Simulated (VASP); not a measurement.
# Ba2AuO2F2 (a cell with a defect) in VASP: a series of runs

The runs below take Ba2AuO2F2 (a cell with a defect) through single point, molecular dynamics, with PBE.

All numbers are computed with VASP 6.6.1; they aren't measurements. Logs are shortened: lines on timing, memory, paths and dates and some standing lists are left out, and cuts for length are marked.

## (1) The crystal as given

The cell holds a defect, 7 atoms: a = 4.190 Å, b = 4.188 Å, c = 7.666 Å, α = 74.03°, β = 74.26°, γ = 89.71°.

The cell was built by a generator and needn't be a form met in nature.

## (2) Single point, PBE

The input, INCAR:

```
ALGO = Normal
EDIFF = 1E-7
ENCUT = 520
GGA = PE
ISIF = 2
ISMEAR = 1
LASPH = True
LCHARG = False
LREAL = False
LWAVE = False
NBANDS = 38
NELM = 100
PREC = Accurate
SIGMA = 0.15
```

The input, KPOINTS:

```
k-points
0
Gamma
  4 4 2
```

The input, POSCAR:

```
Ba2AuO2F2
1.0
    0.0104490000      4.1900910000      0.0075060000
    4.1881290000      0.0104490000     -0.0012930000
    2.1014830000      2.0875370000     -7.0705110000
O F Ba Au
2 2 2 1
Direct
    0.7633357024      0.2499488386      0.5162553900
    0.9913674374      0.5328551913      0.0084972956
    0.2323200590      0.7619612113      0.5013310323
    0.4816179474      0.9468087142      0.0405687511
    0.3730775267      0.3708013052      0.2859818581
    0.6755639402      0.6381772403      0.7195701442
    0.9892482621      0.0148010438      0.0068521440
```

Potentials or basis: VASP PAW PBE potentials, release 64 (O, F, Ba_sv, Au).

The run is started by

```console
cat potpaw_PBE.64/O/POTCAR potpaw_PBE.64/F/POTCAR potpaw_PBE.64/Ba_sv/POTCAR potpaw_PBE.64/Au/POTCAR > POTCAR
mpirun -np 1 vasp_std > vasp.out
```

OUTCAR:

```text
EDIFF = 1E-7
   ENCUT = 520
   GGA = PE
   ISIF = 2
   ISMEAR = 1
   LASPH = True
   LREAL = False
   NELM = 100
   PREC = Accurate

 ion  position               nearest neighbor table
   1  0.763  0.250  0.516-   6 2.51   6 2.57   5 2.64   5 2.67
   2  0.991  0.533  0.008-   7 2.02   7 2.17   6 2.81   5 2.82   5 2.93   6 3.06
   3  0.232  0.762  0.501-   6 2.43   5 2.59   5 2.60   6 2.78
   4  0.482  0.947  0.041-   7 2.08   7 2.16   5 2.57   5 2.87   6 3.01   6 3.18
   5  0.373  0.371  0.286-   4 2.57   3 2.59   3 2.60   1 2.64   1 2.67   2 2.82   4 2.87   2 2.93
                             7 3.49   7 3.52   7 3.61   7 3.62   6 4.01   6 4.19   6 4.27   6 4.27
   6  0.676  0.638  0.720-   3 2.43   1 2.51   1 2.57   3 2.78   2 2.81   4 3.01   2 3.06   4 3.18
                             7 3.43   7 3.55   7 3.66   7 3.75   5 4.01   5 4.19   5 4.27   5 4.27
   7  0.989  0.015  0.007-   2 2.02   4 2.08   4 2.16   2 2.17   6 3.43   5 3.49   5 3.52   6 3.55
                             5 3.61   5 3.62   6 3.66   6 3.75

  LATTYP: Found a triclinic cell.
 ALAT       =     4.1881422342
 B/A-ratio  =     1.4180694861
 C/A-ratio  =     1.8284530497
 COS(alpha) =     0.0017584681
 COS(beta)  =     0.2715230203
 COS(gamma) =     0.7087032134

  Lattice vectors:

 A1 = (   4.1881290000,   0.0104490000,  -0.0012930000)
 A2 = (   4.1985780000,   4.2005400000,   0.0062130000)
 A3 = (   2.0866460000,  -2.0770880000,   7.0692180000)

Analysis of symmetry for initial positions (statically):
=====================================================================
 Subroutine PRICEL returns:
 Original cell was already a primitive cell.

 Routine SETGRP: Setting up the symmetry group for a
 triclinic supercell.

 Subroutine GETGRP returns: Found  1 space group operations
 (whereof  1 operations were pure point group operations)
 out of a pool of  2 trial point group operations.

The static configuration has the point symmetry C_1 .

Analysis of symmetry for dynamics (positions and initial velocities):
=====================================================================
 Subroutine PRICEL returns:
 Original cell was already a primitive cell.

 Routine SETGRP: Setting up the symmetry group for a
 triclinic supercell.

 Subroutine GETGRP returns: Found  1 space group operations
 (whereof  1 operations were pure point group operations)
 out of a pool of  2 trial point group operations.

The dynamic configuration has the point symmetry C_1 .

 Subroutine INISYM returns: Found  1 space group operations
 (whereof  1 operations are pure point group operations),
 and found     1 'primitive' translations

----------------------------------------------------------------------------------------

                                     Primitive cell

  volume of cell :     124.1312

  direct lattice vectors                    reciprocal lattice vectors
     0.010449000  4.190091000  0.007506000    -0.000573430  0.238533877  0.070255635
     4.188129000  0.010449000 -0.001293000     0.238793753 -0.000722248  0.070760556
     2.101483000  2.087537000 -7.070511000    -0.000044277  0.000253358 -0.141370851

  length of vectors
     4.190110752  4.188142234  7.665909426     0.248665626  0.249058295  0.141371085

  position of ions in fractional coordinates (direct lattice)
     0.763335702  0.249948839  0.516255390
     0.991367437  0.532855191  0.008497296
     0.232320059  0.761961211  0.501331032
     0.481617947  0.946808714  0.040568751
     0.373077527  0.370801305  0.285981858
     0.675563940  0.638177240  0.719570144
     0.989248262  0.014801044  0.006852144

  ion indices of the primitive-cell ions
   primitive index   ion index
                 1           1
                 2           2
                 3           3
                 4           4
                 5           5
                 6           6
                 7           7

----------------------------------------------------------------------------------------

 KPOINTS: k-points

Automatic generation of k-mesh.
 Grid dimensions read from file:
 generate k-points for:    4    4    2

 Generating k-lattice:

  Cartesian coordinates                     Fractional coordinates (reciprocal lattice)
    -0.000143358  0.059633469  0.017563909     0.250000000 -0.000000000  0.000000000
     0.059698438 -0.000180562  0.017690139     0.000000000  0.250000000  0.000000000
    -0.000022139  0.000126679 -0.070685425     0.000000000 -0.000000000  0.500000000

  Length of vectors
     0.062166407  0.062264574  0.070685542

  Shift w.r.t. Gamma in fractional coordinates (k-lattice)
     0.000000000  0.000000000  0.000000000

 Subroutine IBZKPT returns following result:
 ===========================================

 Found     20 irreducible k-points:

 Following reciprocal coordinates:
            Coordinates               Weight
  0.000000  0.000000  0.000000      1.000000
  0.250000 -0.000000  0.000000      2.000000
[... 28 lines left out ...]
   NSW    =      0    number of steps for IOM
   IBRION =     -1    ionic relax: 0-MD 1-quasi-New 2-CG
   NFREE  =      0    steps in history (QN), initial steepest desc. (CG)
   ISIF   =      2    stress and relaxation
   ISYM   =      2    0-nonsym 1-usesym 2-fastsym
   POTIM  = 0.5000    time-step for ionic-motion
   TEBEG  =    0.0;   TEEND  =   0.0 temperature during run
   PSTRESS=    0.0 pullay stress
   NELECT =      57.0000    total number of electrons
   NUPDOWN=      -1.0000    fix difference up-down
   EMIN   =  10.00;   EMAX   =-10.00  energy-range for DOS
   EFERMI =   0.00;   METHOD = LEGACY
   ISMEAR =     1;   SIGMA  =   0.15  broadening in eV -4-tet -1-fermi 0-gaus
   EFERMI_NEDOS =   21; number of points for ismear=-14 and -15
   IALGO  =     38    algorithm
   IMIX   =      4    mixing-type and parameters
     AMIX     =   0.40;   BMIX     =  1.00
     AMIX_MAG =   1.60;   BMIX_MAG =  1.00
  volume/ion in A,a.u.               =      17.73       119.67
  Fermi-wavevector in a.u.,A,eV,Ry     =   1.263008  2.386739 21.703871  1.595189
  Thomas-Fermi vector in A             =   2.396387
   LORBIT       =      0    0 simple, 1 ext, 2 COOP (PROOUT), +10 PAW based schemes
   GGA     = PE    functional components
   LHFCALC =     F    Hartree Fock is set to
   AEXX    =    0.0000 exact exchange contribution
   IVDW    =     0    specifies the selected vdW correction
   LEPSILON=     F    determine dielectric tensor
   LRPA    =     F    only Hartree local field effects (RPA)
 non-spin polarized calculation
 Methfessel and Paxton  Order N= 1 SIGMA  =   0.15
  energy-cutoff  :      520.00
  volume of cell :      124.13
 maximum number of plane-waves:      3360
   NGX = 15   NGY = 15   NGZ = 29

 number of electron      57.0000010 magnetization

 Free energy of the ion-electron system (eV)
  ---------------------------------------------------
  ext. energy  EPLUGINS =         0.00000000
  ---------------------------------------------------
  free energy    TOTEN  =       -34.54373140 eV

  energy without entropy =      -34.54720816  energy(sigma->0) =      -34.54489032

 E-fermi :   2.3954     XC(G=0):  -9.8918

 val. band max:        2.3925398683   @ k =  -0.2500   0.2500  -0.0000
 cond. band min:       2.4507334556   @ k =   0.5000   0.5000   0.0000
 fundamental gap:      0.0581935873
 Fermi energy:         2.3954153477

 k-point     1 :       0.0000    0.0000    0.0000
  band No.  band energies     occupation
      1     -23.2496      2.00000
      2     -22.8729      2.00000
      3     -22.1051      2.00000
      4     -19.3155      2.00000
      5     -15.1436      2.00000
      6     -12.5908      2.00000
[... 30 lines left out ...]
     37      10.2779      0.00000
     38      10.8774      0.00000

 k-point     2 :       0.2500   -0.0000    0.0000
  band No.  band energies     occupation
      1     -23.1860      2.00000
      2     -22.8710      2.00000
      3     -22.0299      2.00000
      4     -19.3583      2.00000
      5     -15.1707      2.00000
      6     -12.6722      2.00000
[... 30 lines left out ...]
     37      10.1654      0.00000
     38      10.7352      0.00000
[... 695 lines left out ...]
     37      10.4050      0.00000
     38      10.8668      0.00000

 k-point    20 :       0.5000    0.5000    0.5000
  band No.  band energies     occupation
      1     -22.9155      2.00000
      2     -22.8023      2.00000
      3     -22.1096      2.00000
      4     -19.5043      2.00000
      5     -14.7336      2.00000
      6     -12.9384      2.00000
[... 30 lines left out ...]
     37      10.9929      0.00000
     38      11.3979      0.00000

------------------------ aborting loop because EDIFF is reached ----------------------------------------

  FORCE on cell =-STRESS in cart. coord.  units (eV):
  Direction    XX          YY          ZZ          XY          YZ          ZX
  --------------------------------------------------------------------------------------
  -------------------------------------------------------------------------------------
  Total        7.1790035     12.4779371      2.9194142      0.0911174      1.1723106      0.5961839
  in kB       92.6603241    161.0543438     37.6812553      1.1760641     15.1311638      7.6950224
  external PRESSURE =      97.1319744 kB  Pullay stress =       0.0000000 kB

 VOLUME and BASIS-vectors are now :
 -----------------------------------------------------------------------------
  energy-cutoff  :      520.00
  volume of cell :      124.13
      direct lattice vectors                 reciprocal lattice vectors
     0.010449000  4.190091000  0.007506000    -0.000573430  0.238533877  0.070255635
     4.188129000  0.010449000 -0.001293000     0.238793753 -0.000722248  0.070760556
     2.101483000  2.087537000 -7.070511000    -0.000044277  0.000253358 -0.141370851

 POSITION                                       TOTAL-FORCE (eV/Angst)
 -----------------------------------------------------------------------------------
      2.13970      4.27876     -3.64478        -0.122622     -0.313517      0.006226
      2.25988      4.17723     -0.05333        -1.564593      0.192321      0.175059
      4.24716      2.02795     -3.54391        -0.088263      0.926569      0.357933
      4.05564      2.11261     -0.28445         0.757261     -0.731506      0.371050
      2.15785      2.16410     -2.01972        -0.505045     -0.121944     -1.833526
      4.19199      4.33947     -5.08348         0.239421     -0.880851      0.728182
      0.08672      4.15950     -0.04104         1.283841      0.928927      0.195075
 -----------------------------------------------------------------------------------
    total drift:                                0.000536      0.000708      0.000075

  FREE ENERGIE OF THE ION-ELECTRON SYSTEM (eV)
  ---------------------------------------------------
  free  energy   TOTEN  =       -34.5437313993 eV

  energy  without entropy=      -34.5472081573  energy(sigma->0) =      -34.54489032
```

Run time: 1.7 min. Hardware: 1 thread of AMD EPYC 9R14 (Zen 4), shared host; peak memory 0.26 GiB.

Results:

| Quantity | Value |
| --- | --- |
| Free energy | -34.5437 eV |
| Pressure | 9.7 GPa |
| Largest force | 1.906 eV/Å |
| Band gap on the k mesh | none (metal or under the smearing width) |

Forces in eV/Å, atoms in the order of the input:
```
O   -0.123 -0.314  0.006
O   -1.565  0.192  0.175
F   -0.088  0.927  0.358
F    0.757 -0.732  0.371
Ba  -0.505 -0.122 -1.834
Ba   0.239 -0.881  0.728
Au   1.284  0.929  0.195
```

Caveat: the k mesh is coarse (spacing up to 0.44 Å⁻¹), so the values aren't converged; an odd number of electrons without spin polarisation forces a metal; a magnetic or distorted state may lie lower. Spin-orbit coupling is left out, which matters for the levels of Au, Ba.

## (3) Single point, PBE

The input, INCAR:

```
SYSTEM = Ba2AuO2F2
PREC = Accurate ; ENCUT = 520
EDIFF = 1E-6 ; ISMEAR = 1
SIGMA = 0.15 ; LREAL = .FALSE.
LASPH = .TRUE. ; NELM = 100
ALGO = Normal ; ISIF = 2
LWAVE = .FALSE. ; LCHARG = .FALSE.
GGA = PE ; NBANDS = 38
```

The input, KPOINTS:

```
regular mesh
0
G
  4 4 2
  0 0 0
```

The input, POSCAR:

```
Ba2AuO2F2
1.0
    0.0104490000      4.1900910000      0.0075060000
    4.1881290000      0.0104490000     -0.0012930000
    2.1014830000      2.0875370000     -7.0705110000
O F Ba Au
2 2 2 1
Direct
    0.7617958454      0.2456551368      0.5176651882
    0.9930455579      0.5297699302      0.0084382596
    0.2348756774      0.7659393836      0.5010470413
    0.4785551980      0.9462029312      0.0394624370
    0.3730055163      0.3710071461      0.2864899110
    0.6750958867      0.6384797607      0.7189871730
    0.9896622755      0.0147207022      0.0069288303
```

Potentials or basis: VASP PAW PBE potentials, release 64 (O, F, Ba_sv, Au).

The run is started by

```console
cat potpaw_PBE.64/O/POTCAR potpaw_PBE.64/F/POTCAR potpaw_PBE.64/Ba_sv/POTCAR potpaw_PBE.64/Au/POTCAR > POTCAR
mpirun -np 1 vasp_std > vasp.out
```

It took 98 s on 1 thread of AMD EPYC 9R14 (Zen 4), shared host; peak memory 0.26 GiB.

It converged, with:

| Item | Value |
| --- | --- |
| Free energy | -34.5934 eV |
| Pressure | 9.5 GPa |
| Largest force | 1.860 eV/Å |
| Band gap on the k mesh | none (metal or under the smearing width) |

Forces on the atoms (eV/Å):
```
O   -0.015 -0.281  0.053
O   -1.337  0.171  0.166
F   -0.194  0.863  0.340
F    0.759 -0.412  0.365
Ba  -0.470 -0.115 -1.796
Ba   0.202 -0.828  0.689
Au   1.056  0.602  0.183
```

Stress tensor (GPa, compression positive):
```
 9.05  0.04  0.90
 0.04 15.85  1.31
 0.90  1.31  3.71
```

Levels at points of the mesh, in eV from the Fermi level:
| k point | band 27 | band 28 | band 29 | band 30 | band 31 | band 32 |
| --- | --- | --- | --- | --- | --- | --- |
| (0.00, 0.00, 0.00) | -0.98 | -0.17 | -0.07 | 0.85 | 4.23 | 4.97 |
| (0.50, 0.00, 0.00) | -0.58 | -0.41 | -0.12 | 3.04 | 5.09 | 5.37 |
| (0.00, 0.50, 0.00) | -0.27 | -0.20 | -0.10 | 4.36 | 5.31 | 5.43 |
| (0.50, 0.50, 0.00) | -0.04 | 0.06 | 1.27 | 2.90 | 4.84 | 5.22 |
| (0.00, 0.00, 0.50) | -0.99 | -0.16 | -0.02 | 1.26 | 3.66 | 4.69 |
| (0.50, 0.00, 0.50) | -0.58 | -0.40 | -0.13 | 3.06 | 5.00 | 5.35 |
| (0.00, 0.50, 0.50) | -0.23 | -0.20 | -0.11 | 4.40 | 5.27 | 5.38 |
| (0.50, 0.50, 0.50) | -0.05 | 0.06 | 1.28 | 2.90 | 4.83 | 5.22 |

Caveat: the k mesh is coarse (spacing up to 0.44 Å⁻¹), so the values aren't converged; an odd number of electrons without spin polarisation forces a metal; a magnetic or distorted state may lie lower. Spin-orbit coupling is left out, which matters for the levels of Au, Ba.

## (4) Single point, PBE

The input, INCAR:

```
SYSTEM = Ba2AuO2F2
  PREC = Accurate
  ENCUT = 520
  EDIFF = 1E-7
  ISMEAR = 1
  SIGMA = 0.15
  LREAL = .False.
  LASPH = .True.
  NELM = 100
  ALGO = Normal
  ISIF = 2
  LWAVE = .False.
  LCHARG = .False.
  GGA = PE
  NBANDS = 38
```

The input, KPOINTS:

```
Automatic mesh
0
Gamma
  4 4 2
  0 0 0
```

The input, POSCAR:

```
Ba2AuO2F2
1.0
    0.0104490000      4.1900910000      0.0075060000
    4.1881290000      0.0104490000     -0.0012930000
    2.1014830000      2.0875370000     -7.0705110000
O F Ba Au
2 2 2 1
Direct
    0.7600949573      0.2419939613      0.5188925347
    0.9947575621      0.5253615199      0.0082584353
    0.2380716250      0.7692326679      0.5005901763
    0.4755586808      0.9466297208      0.0382893897
    0.3728328865      0.3710202721      0.2871089168
    0.6746277455      0.6388150205      0.7183941540
    0.9900892131      0.0147747260      0.0069827352
```

The run is started by

```console
cat potpaw_PBE.64/O/POTCAR potpaw_PBE.64/F/POTCAR potpaw_PBE.64/Ba_sv/POTCAR potpaw_PBE.64/Au/POTCAR > POTCAR
mpirun -np 1 vasp_std > vasp.out
```

It took 1.7 min on 1 thread of AMD EPYC 9R14 (Zen 4), shared host; peak memory 0.26 GiB.

Results (log left out):

```yaml
Free_energy: -34.6449 eV
Pressure: 9.4 GPa
Largest_force: 1.793 eV/Å
Band_gap_on_the_k_mesh: none (metal or under the smearing width)
```

Forces on the atoms (eV/Å):
```
O    0.080 -0.241  0.096
O   -1.004  0.151  0.157
F   -0.282  0.784  0.311
F    0.731 -0.098  0.347
Ba  -0.424 -0.107 -1.739
Ba   0.167 -0.768  0.655
Au   0.731  0.280  0.174
```

Stress tensor (GPa, compression positive):
```
 8.80 -0.04  0.98
-0.04 15.63  1.09
 0.98  1.09  3.64
```

Levels at points of the mesh, in eV from the Fermi level:
```
           k point  band 27  band 28  band 29  band 30  band 31  band 32
(0.00, 0.00, 0.00)    -0.99    -0.17    -0.07     0.86     4.24     4.97
(0.50, 0.00, 0.00)    -0.59    -0.41    -0.12     3.08     5.07     5.40
(0.00, 0.50, 0.00)    -0.27    -0.20    -0.11     4.38     5.33     5.42
(0.50, 0.50, 0.00)    -0.05     0.06     1.29     2.89     4.86     5.22
(0.00, 0.00, 0.50)    -1.00    -0.16    -0.02     1.27     3.66     4.70
(0.50, 0.00, 0.50)    -0.60    -0.40    -0.13     3.09     5.00     5.37
(0.00, 0.50, 0.50)    -0.23    -0.21    -0.11     4.39     5.27     5.40
(0.50, 0.50, 0.50)    -0.06     0.06     1.30     2.89     4.85     5.22
```

Caveat: the k mesh is coarse (spacing up to 0.44 Å⁻¹), so the values aren't converged; an odd number of electrons without spin polarisation forces a metal; a magnetic or distorted state may lie lower. Spin-orbit coupling is left out, which matters for the levels of Au, Ba.

## (5) Molecular dynamics, PBE

The input, INCAR:

```
  ALGO = Normal
  EDIFF = 1E-5
  ENCUT = 520
  GGA = PE
  IBRION = 0
  ISIF = 2
  ISMEAR = 1
  ISYM = 0
  LASPH = True
  LCHARG = False
  LREAL = False
  LWAVE = False
  MDALGO = 2
  NBANDS = 38
  NELM = 100
  NELMIN = 4
  NSW = 20
  POTIM = 0.5
  PREC = Accurate
  RANDOM_SEED = 280042 0 0
  SIGMA = 0.15
  SMASS = 0
  TEBEG = 100.0
  TEEND = 100.0
```

The input, KPOINTS:

```
k-points
0
Gamma
  4 4 2
```

The input, POSCAR:

```
Ba2AuO2F2
1.0
    0.0104490000      4.1900910000      0.0075060000
    4.1881290000      0.0104490000     -0.0012930000
    2.1014830000      2.0875370000     -7.0705110000
O F Ba Au
2 2 2 1
Direct
    0.7643270000      0.2540860000      0.5149080000
    0.9900710000      0.5333720000      0.0083840000
    0.2311100000      0.7579820000      0.5013390000
    0.4837820000      0.9486040000      0.0413870000
    0.3730060000      0.3703830000      0.2857090000
    0.6759410000      0.6379770000      0.7200310000
    0.9889680000      0.0150650000      0.0067600000
```

The run is started by

```console
cat potpaw_PBE.64/O/POTCAR potpaw_PBE.64/F/POTCAR potpaw_PBE.64/Ba_sv/POTCAR potpaw_PBE.64/Au/POTCAR > POTCAR
mpirun -np 1 vasp_std > vasp.out
```

Run time: 6.8 min. Hardware: 1 thread of AMD EPYC 9R14 (Zen 4), shared host; peak memory 0.36 GiB.

Step by step:
```csv
step,potential energy change (eV),largest force (eV/Å),pressure (GPa),volume (Å³),temperature (K)
1,0.0000,1.9159,9.77,124.13,98
2,0.0047,1.9158,9.84,124.13,94
3,0.0086,1.9203,9.83,124.13,89
4,0.0117,1.9224,9.85,124.13,86
5,0.0138,1.9249,9.86,124.13,84
6,0.0151,1.9253,9.87,124.13,83
7,0.0155,1.9257,9.87,124.13,84
8,0.0149,1.9252,9.87,124.13,86
9,0.0135,1.9235,9.87,124.13,90
10,0.0111,1.9213,9.87,124.13,96
11,0.0079,1.9184,9.86,124.13,102
12,0.0038,1.9146,9.85,124.13,110
13,-0.0011,1.9101,9.84,124.13,120
14,-0.0069,1.9048,9.82,124.13,129
15,-0.0133,1.8987,9.80,124.13,139
16,-0.0205,1.8924,9.77,124.13,149
17,-0.0281,1.8848,9.76,124.13,157
18,-0.0362,1.8772,9.72,124.13,164
19,-0.0446,1.8689,9.71,124.13,168
20,-0.0531,1.8602,9.67,124.13,169
```

Caveat: the k mesh is coarse (spacing up to 0.44 Å⁻¹), so the values aren't converged. Spin-orbit coupling is left out, which matters for the levels of Au, Ba.
